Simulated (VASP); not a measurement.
# NbSiN3 (P2_1) in VASP: band structure with PBE

Aim: the band structure of NbSiN3 with PBE.

Everything below comes from runs of VASP 6.6.1. Logs are shortened: lines on timing, memory, paths and dates and some standing lists are left out, and cuts for length are marked.

**1. The structure**

It takes space group P2_1 (No. 4, monoclinic). Conventional cell: a = 5.745 Å, b = 5.158 Å, c = 5.864 Å, α = 90.00°, β = 117.80°, γ = 90.00°. Around Nb (site symmetry 1) lie 4 N at 1.81 to 2.02 Å. Si (site symmetry 1) has 4 N at 1.70 to 1.77 Å as nearest neighbours. N (site symmetry 1) has 1 Si at 1.70 Å and 1 Nb at 1.81 Å as nearest neighbours. Around N (site symmetry 1) lie 1 Si at 1.77 Å and 2 Nb at 1.98 to 2.02 Å. N (site symmetry 1) is surrounded by 2 Si at 1.76 Å and 1 Nb at 2.01 Å.

The cell was built by a generator and needn't be a form met in nature.

**2. Band structure, PBE**

POSCAR

```
NbSiN3
1.0
    5.7446080000      0.0000000000      0.0000000000
    0.0000000000      5.1577800000      0.0000000000
   -2.7349780000      0.0000000000      5.1875140000
Nb Si N
2 2 6
Direct
    0.5163240000      0.7839360000      0.1856180000
    0.4836760000      0.2839360000      0.8143820000
    0.1604840000      0.7836070000      0.5211440000
    0.8395160000      0.2836070000      0.4788560000
    0.2857660000      0.7385740000      0.3122660000
    0.3848690000      0.6502430000      0.8219790000
    0.8625470000      0.6135930000      0.4156360000
    0.7142340000      0.2385740000      0.6877340000
    0.1374530000      0.1135930000      0.5843640000
    0.6151310000      0.1502430000      0.1780210000
```

INCAR.step1

```
  ALGO = Normal
  EDIFF = 1E-6
  ENCUT = 520
  GGA = PE
  ISIF = 2
  ISMEAR = 0
  KPAR = 4
  LASPH = True
  LCHARG = True
  LMAXMIX = 4
  LREAL = False
  LWAVE = False
  NELM = 80
  PREC = Accurate
  SIGMA = 0.03
```

KPOINTS.step1

```
k-points
0
Gamma
  6 6 6
```

INCAR.step2

```
  ALGO = Normal
  EDIFF = 1E-6
  ENCUT = 520
  GGA = PE
  ICHARG = 11
  ISIF = 2
  ISMEAR = 0
  KPAR = 4
  LASPH = True
  LCHARG = False
  LMAXMIX = 4
  LREAL = False
  LWAVE = False
  NELM = 80
  PREC = Accurate
  SIGMA = 0.05
```

KPOINTS.step2

```
path GYHCEM1AXH1,MDZ,YD
15
line-mode
reciprocal
 0.0000000000  0.0000000000  0.0000000000  G
 0.0000000000  0.0000000000  0.5000000000  Y

 0.0000000000  0.0000000000  0.5000000000  Y
-0.3470609510  0.0000000000  0.6652339143  H

-0.3470609510  0.0000000000  0.6652339143  H
-0.5000000000  0.0000000000  0.5000000000  C

-0.5000000000  0.0000000000  0.5000000000  C
-0.5000000000  0.5000000000  0.5000000000  E

-0.5000000000  0.5000000000  0.5000000000  E
-0.6529390490  0.5000000000  0.3347660857  M1

-0.6529390490  0.5000000000  0.3347660857  M1
-0.5000000000  0.5000000000  0.0000000000  A

-0.5000000000  0.5000000000  0.0000000000  A
-0.5000000000  0.0000000000  0.0000000000  X

-0.5000000000  0.0000000000  0.0000000000  X
-0.6529390490  0.0000000000  0.3347660857  H1

-0.3470609510  0.5000000000  0.6652339143  M
 0.0000000000  0.5000000000  0.5000000000  D

 0.0000000000  0.5000000000  0.5000000000  D
 0.0000000000  0.5000000000  0.0000000000  Z

 0.0000000000  0.0000000000  0.5000000000  Y
 0.0000000000  0.5000000000  0.5000000000  D
```

Potentials or basis: VASP PAW PBE potentials, release 64 (Nb_sv, Si, N).

Launch:

```
cat potpaw_PBE.64/Nb_sv/POTCAR potpaw_PBE.64/Si/POTCAR potpaw_PBE.64/N/POTCAR > POTCAR
cp INCAR.step1 INCAR
cp KPOINTS.step1 KPOINTS
mpirun -np 4 vasp_std > vasp.out
cp INCAR.step2 INCAR
cp KPOINTS.step2 KPOINTS
mpirun -np 4 vasp_std > vasp.out
```

OUTCAR:

```text
EDIFF = 1E-6
   ENCUT = 520
   GGA = PE
   ICHARG = 11
   ISIF = 2
   ISMEAR = 0
   LASPH = True
   LREAL = False
   NELM = 80
   PREC = Accurate

 ion  position               nearest neighbor table
   1  0.516  0.784  0.186-   5 1.81  10 1.98   7 2.01   6 2.02
   2  0.484  0.284  0.814-   8 1.81   6 1.98   9 2.01  10 2.02
   3  0.160  0.784  0.521-   5 1.70   7 1.76   9 1.76   6 1.77   4 3.11   4 3.11
   4  0.840  0.284  0.479-   8 1.70   9 1.76   7 1.76  10 1.77   3 3.11   3 3.11
   5  0.286  0.739  0.312-   3 1.70   1 1.81
   6  0.385  0.650  0.822-   3 1.77   2 1.98   1 2.02
   7  0.863  0.614  0.416-   3 1.76   4 1.76   1 2.01
   8  0.714  0.239  0.688-   4 1.70   2 1.81
   9  0.137  0.114  0.584-   4 1.76   3 1.76   2 2.01
  10  0.615  0.150  0.178-   4 1.77   1 1.98   2 2.02

  LATTYP: Found a simple monoclinic cell.
 ALAT       =     5.7446080000
 B/A-ratio  =     0.8978471638
 C/A-ratio  =     1.0208413515
 COS(beta)  =    -0.4663749170

  Lattice vectors:

 A1 = (   5.7446080000,   0.0000000000,   0.0000000000)
 A2 = (   0.0000000000,   5.1577800000,   0.0000000000)
 A3 = (  -2.7349780000,   0.0000000000,   5.1875140000)

Analysis of symmetry for initial positions (statically):
=====================================================================
 Subroutine PRICEL returns:
 Original cell was already a primitive cell.

 Routine SETGRP: Setting up the symmetry group for a
 simple monoclinic supercell.

 Subroutine GETGRP returns: Found  2 space group operations
 (whereof  1 operations were pure point group operations)
 out of a pool of  4 trial point group operations.

The static configuration has the point symmetry C_1 .
 The point group associated with its full space group is C_2 .

Analysis of symmetry for dynamics (positions and initial velocities):
=====================================================================
 Subroutine PRICEL returns:
 Original cell was already a primitive cell.

 Routine SETGRP: Setting up the symmetry group for a
 simple monoclinic supercell.

 Subroutine GETGRP returns: Found  2 space group operations
 (whereof  1 operations were pure point group operations)
 out of a pool of  4 trial point group operations.

The dynamic configuration has the point symmetry C_1 .
 The point group associated with its full space group is C_2 .

 Subroutine INISYM returns: Found  2 space group operations
 (whereof  1 operations are pure point group operations),
 and found     1 'primitive' translations

----------------------------------------------------------------------------------------

                                     Primitive cell

  volume of cell :     153.7031

  direct lattice vectors                    reciprocal lattice vectors
     5.744608000  0.000000000  0.000000000     0.174076282  0.000000000  0.091777063
     0.000000000  5.157780000  0.000000000     0.000000000  0.193881864  0.000000000
    -2.734978000  0.000000000  5.187514000     0.000000000  0.000000000  0.192770564

  length of vectors
     5.744608000  5.157780000  5.864333394     0.196788163  0.193881864  0.192770564

  position of ions in fractional coordinates (direct lattice)
     0.516324000  0.783936000  0.185618000
     0.483676000  0.283936000  0.814382000
     0.160484000  0.783607000  0.521144000
     0.839516000  0.283607000  0.478856000
     0.285766000  0.738574000  0.312266000
     0.384869000  0.650243000  0.821979000
     0.862547000  0.613593000  0.415636000
     0.714234000  0.238574000  0.687734000
     0.137453000  0.113593000  0.584364000
     0.615131000  0.150243000  0.178021000

  ion indices of the primitive-cell ions
   primitive index   ion index
                 1           1
                 2           2
                 3           3
                 4           4
                 5           5
                 6           6
                 7           7
                 8           8
                 9           9
                10          10

----------------------------------------------------------------------------------------

 KPOINTS: path GYHCEM1AXH1,MDZ,YD

Interpolating k-points between supplied coordinates.

 Line segments in fractional coordinates (reciprocal lattice):
    0.000000  0.000000  0.000000  ...  0.000000  0.000000  0.500000
    0.000000  0.000000  0.500000  ... -0.347061  0.000000  0.665234
   -0.347061  0.000000  0.665234  ... -0.500000  0.000000  0.500000
   -0.500000  0.000000  0.500000  ... -0.500000  0.500000  0.500000
   -0.500000  0.500000  0.500000  ... -0.652939  0.500000  0.334766
   -0.652939  0.500000  0.334766  ... -0.500000  0.500000  0.000000
   -0.500000  0.500000  0.000000  ... -0.500000  0.000000  0.000000
   -0.500000  0.000000  0.000000  ... -0.652939  0.000000  0.334766
   -0.347061  0.500000  0.665234  ...  0.000000  0.500000  0.500000
    0.000000  0.500000  0.500000  ...  0.000000  0.500000  0.000000
    0.000000  0.000000  0.500000  ...  0.000000  0.500000  0.500000

 Generated    15 points on each line segment, for a total of    165 k-points:

 Following reciprocal coordinates:
            Coordinates               Weight
  0.000000  0.000000  0.000000      0.006061
  0.000000  0.000000  0.035714      0.006061
  0.000000  0.000000  0.071429      0.006061
  0.000000  0.000000  0.107143      0.006061
  0.000000  0.000000  0.142857      0.006061
  0.000000  0.000000  0.178571      0.006061
[... 16 lines left out ...]
 -0.173530  0.000000  0.582617      0.006061
 -0.198321  0.000000  0.594419      0.006061
 [... further k-points ...]
   k-points           NKPTS =    165   k-points in BZ     NKDIM =    165   number of bands    NBANDS=     38
   number of dos      NEDOS =    301   number of ions     NIONS =     10
   total plane-waves  NPLWV =  92160
   dimension x,y,z NGX =    48 NGY =   40 NGZ =   48
   dimension x,y,z NGXF=    96 NGYF=   80 NGZF=   96
   ions per type =               2   2   6
   NGX,Y,Z   is equivalent  to a cutoff of  13.89, 12.89, 13.61 a.u.
   NGXF,Y,Z  is equivalent  to a cutoff of  27.78, 25.79, 27.21 a.u.
 SYSTEM =  unknown system
   PREC   = accura    normal or accurate (medium, high low for compatibility)
   ISTART =      0    job   : 0-new  1-cont  2-samecut
   ICHARG =     11    charge: 1-file 2-atom 10-const
   ISPIN  =      1    spin polarized calculation?
   LNONCOLLINEAR =      F non collinear calculations
   LSORBIT =      F    spin-orbit coupling
   LASPH  =      T    aspherical Exc in radial PAW
   ENCUT  =  520.0 eV  38.22 Ry    6.18 a.u.  10.68  9.59 10.90*2*pi/ulx,y,z
   NELM   =     80;   NELMIN=  2; NELMDL=  0     # of ELM steps
   EDIFF  = 0.1E-05   stopping-criterion for ELM
   LREAL  =      F    real-space projection
   EDIFFG = 0.1E-04   stopping-criterion for IOM
   NSW    =      0    number of steps for IOM
   IBRION =     -1    ionic relax: 0-MD 1-quasi-New 2-CG
   NFREE  =      0    steps in history (QN), initial steepest desc. (CG)
   ISIF   =      2    stress and relaxation
   ISYM   =      2    0-nonsym 1-usesym 2-fastsym
   POTIM  = 0.5000    time-step for ionic-motion
   TEBEG  =    0.0;   TEEND  =   0.0 temperature during run
   PSTRESS=    0.0 pullay stress
   NELECT =      64.0000    total number of electrons
   NUPDOWN=      -1.0000    fix difference up-down
   EMIN   =  10.00;   EMAX   =-10.00  energy-range for DOS
   EFERMI =   0.00;   METHOD = LEGACY
   ISMEAR =     0;   SIGMA  =   0.05  broadening in eV -4-tet -1-fermi 0-gaus
   EFERMI_NEDOS =   21; number of points for ismear=-14 and -15
   IALGO  =     38    algorithm
   IMIX   =      4    mixing-type and parameters
     AMIX     =   0.40;   BMIX     =  1.00
     AMIX_MAG =   1.60;   BMIX_MAG =  1.00
  volume/ion in A,a.u.               =      15.37       103.72
  Fermi-wavevector in a.u.,A,eV,Ry     =   1.222477  2.310146 20.333223  1.494450
  Thomas-Fermi vector in A             =   2.357622
   LORBIT       =      0    0 simple, 1 ext, 2 COOP (PROOUT), +10 PAW based schemes
   GGA     = PE    functional components
   LHFCALC =     F    Hartree Fock is set to
   AEXX    =    0.0000 exact exchange contribution
   IVDW    =     0    specifies the selected vdW correction
   LEPSILON=     F    determine dielectric tensor
   LRPA    =     F    only Hartree local field effects (RPA)
 non-spin polarized calculation
 Gauss-broadening in eV      SIGMA  =   0.05
  energy-cutoff  :      520.00
  volume of cell :      153.70
 maximum number of plane-waves:      4166
 NGX is ok and might be reduce to    48

 number of electron      64.0000001 magnetization

 Free energy of the ion-electron system (eV)
  ---------------------------------------------------
  ext. energy  EPLUGINS =         0.00000000
  ---------------------------------------------------
  free energy    TOTEN  =       -89.30214409 eV

  energy without entropy =      -89.30214409  energy(sigma->0) =      -89.30214409

 E-fermi :   3.9015     XC(G=0):  -9.3170

 val. band max:        3.5885626096   @ k =   0.0000   0.0000   0.0000
 cond. band min:       5.3422056282   @ k =   0.0000   0.0000   0.0000
 fundamental gap:      1.7536430187
 Fermi energy:         3.9014938486

 k-point     1 :       0.0000    0.0000    0.0000
  band No.  band energies     occupation
      1     -51.1894      2.00000
      2     -51.1681      2.00000
      3     -27.5357      2.00000
      4     -27.4464      2.00000
      5     -27.3809      2.00000
      6     -27.3538      2.00000
[... 30 lines left out ...]
     37       7.8139      0.00000
     38       7.9897      0.00000

 k-point     2 :       0.0000    0.0000    0.0357
  band No.  band energies     occupation
      1     -51.1894      2.00000
      2     -51.1681      2.00000
      3     -27.5356      2.00000
      4     -27.4464      2.00000
      5     -27.3809      2.00000
      6     -27.3538      2.00000
[... 30 lines left out ...]
     37       7.8238      0.00000
     38       7.9788      0.00000
[... 859 lines left out ...]
     37       7.8665      0.00000
     38       8.2631      0.00000

 k-point    24 :      -0.1983    0.0000    0.5944
  band No.  band energies     occupation
      1     -51.1893      2.00000
      2     -51.1683      2.00000
      3     -27.5340      2.00000
      4     -27.4440      2.00000
      5     -27.3813      2.00000
      6     -27.3540      2.00000
[... 30 lines left out ...]
     37       7.8699      0.00000
     38       8.1964      0.00000

 [... further k-points ...]

------------------------ aborting loop because EDIFF is reached ----------------------------------------

  FORCE on cell =-STRESS in cart. coord.  units (eV):
  Direction    XX          YY          ZZ          XY          YZ          ZX
  --------------------------------------------------------------------------------------
  -------------------------------------------------------------------------------------
  Total       -0.1149698     -0.2822076     -1.3737630      0.0000000      0.0000000      0.0119405
  in kB       -1.1984280     -2.9416895    -14.3198970      0.0000000      0.0000000      0.1244660
  external PRESSURE =      -6.1533382 kB  Pullay stress =       0.0000000 kB

 VOLUME and BASIS-vectors are now :
 -----------------------------------------------------------------------------
  energy-cutoff  :      520.00
  volume of cell :      153.70
      direct lattice vectors                 reciprocal lattice vectors
     5.744608000  0.000000000  0.000000000     0.174076282  0.000000000  0.091777063
     0.000000000  5.157780000  0.000000000     0.000000000  0.193881864  0.000000000
    -2.734978000  0.000000000  5.187514000     0.000000000  0.000000000  0.192770564

 POSITION                                       TOTAL-FORCE (eV/Angst)
 -----------------------------------------------------------------------------------
      2.45842      4.04337      0.96290         0.038736      0.232685     -0.028485
      0.55121      1.46448      4.22462        -0.038736      0.232685      0.028485
     -0.50340      4.04167      2.70344         0.072674     -0.081922      0.012518
      3.51303      1.46278      2.48407        -0.072674     -0.081922     -0.012518
      0.78757      3.80940      1.61988        -0.106449     -0.031269      0.132079
     -0.03717      3.35381      4.26403        -0.039330     -0.125168     -0.097578
      3.81824      3.16478      2.15612         0.075921      0.005674     -0.011666
      2.22206      1.23051      3.56763         0.106449     -0.031269     -0.132079
     -0.80861      0.58589      3.03140        -0.075921      0.005674      0.011666
      3.04680      0.77492      0.92349         0.039330     -0.125168      0.097578
 -----------------------------------------------------------------------------------
    total drift:                                0.000000     -0.085432     -0.000001

  FREE ENERGIE OF THE ION-ELECTRON SYSTEM (eV)
  ---------------------------------------------------
  free  energy   TOTEN  =       -89.3021440854 eV

  energy  without entropy=      -89.3021440854  energy(sigma->0) =      -89.30214409
```

Wall time 2.8 min (4 MPI ranks of Intel Xeon 6975P-C (Granite Rapids), shared host); peak memory 0.83 GiB.

What came out:

```
Band gap on the k mesh  : 1.75 eV, direct
Band gap along the path : 1.75 eV, direct
```

Levels at the corners of the path, in eV from the valence-band top:
| point | band 28 | band 29 | band 30 | band 31 | band 32 | band 33 | band 34 | band 35 | band 36 | band 37 |
| --- | --- | --- | --- | --- | --- | --- | --- | --- | --- | --- |
| Γ | -1.78 | -1.71 | -1.28 | -0.16 | 0.00 | 1.75 | 2.42 | 2.57 | 3.32 | 4.23 |
| Y | -1.55 | -1.29 | -1.26 | -0.77 | -0.60 | 2.11 | 2.99 | 3.07 | 3.54 | 4.34 |
| Y | -1.55 | -1.29 | -1.26 | -0.77 | -0.60 | 2.11 | 2.99 | 3.07 | 3.54 | 4.33 |
| H | -1.64 | -1.14 | -1.08 | -0.70 | -0.54 | 1.92 | 2.73 | 2.96 | 3.77 | 4.21 |
| H | -1.64 | -1.14 | -1.08 | -0.70 | -0.54 | 1.92 | 2.73 | 2.96 | 3.77 | 4.24 |
| C | -1.32 | -1.22 | -0.94 | -0.81 | -0.50 | 1.85 | 2.74 | 3.06 | 3.37 | 4.22 |
| C | -1.32 | -1.22 | -0.94 | -0.81 | -0.50 | 1.85 | 2.74 | 3.06 | 3.37 | 4.22 |
| E | -1.47 | -1.18 | -1.18 | -0.30 | -0.30 | 1.88 | 1.88 | 3.33 | 3.33 | 4.31 |
| E | -1.47 | -1.18 | -1.18 | -0.30 | -0.30 | 1.88 | 1.88 | 3.33 | 3.33 | 4.31 |
| M1 | -1.78 | -1.08 | -1.08 | -0.36 | -0.36 | 2.19 | 2.19 | 3.12 | 3.12 | 4.58 |
| M1 | -1.78 | -1.08 | -1.08 | -0.36 | -0.36 | 2.19 | 2.19 | 3.12 | 3.12 | 4.58 |
| A | -1.97 | -0.92 | -0.92 | -0.34 | -0.34 | 2.50 | 2.50 | 2.79 | 2.79 | 4.39 |
| A | -1.97 | -0.92 | -0.92 | -0.34 | -0.34 | 2.50 | 2.50 | 2.79 | 2.79 | 4.39 |
| X | -1.77 | -1.24 | -0.77 | -0.56 | -0.55 | 1.82 | 2.43 | 2.88 | 4.05 | 4.36 |
| X | -1.77 | -1.24 | -0.77 | -0.56 | -0.55 | 1.82 | 2.43 | 2.88 | 4.03 | 4.30 |
| H1 | -1.64 | -1.14 | -1.08 | -0.70 | -0.54 | 1.92 | 2.73 | 2.96 | 3.77 | 4.20 |
| M | -1.78 | -1.08 | -1.08 | -0.36 | -0.36 | 2.19 | 2.19 | 3.12 | 3.12 | 4.58 |
| D | -1.77 | -0.90 | -0.90 | -0.68 | -0.68 | 2.32 | 2.32 | 3.40 | 3.40 | 4.29 |
| D | -1.77 | -0.90 | -0.90 | -0.68 | -0.68 | 2.32 | 2.32 | 3.40 | 3.40 | 4.29 |
| Z | -1.99 | -1.16 | -1.16 | -0.08 | -0.08 | 2.08 | 2.08 | 3.28 | 3.28 | 4.55 |
| Y | -1.55 | -1.29 | -1.26 | -0.77 | -0.60 | 2.11 | 2.99 | 3.07 | 3.54 | 4.37 |
| D | -1.77 | -0.90 | -0.90 | -0.68 | -0.68 | 2.32 | 2.32 | 3.40 | 3.40 | 4.29 |

Caveat: the log is that of the step along the path at fixed density, whose energy, stress, charges and moments have no meaning. A hybrid or GW would open this gap; PBE tends to underestimate it.
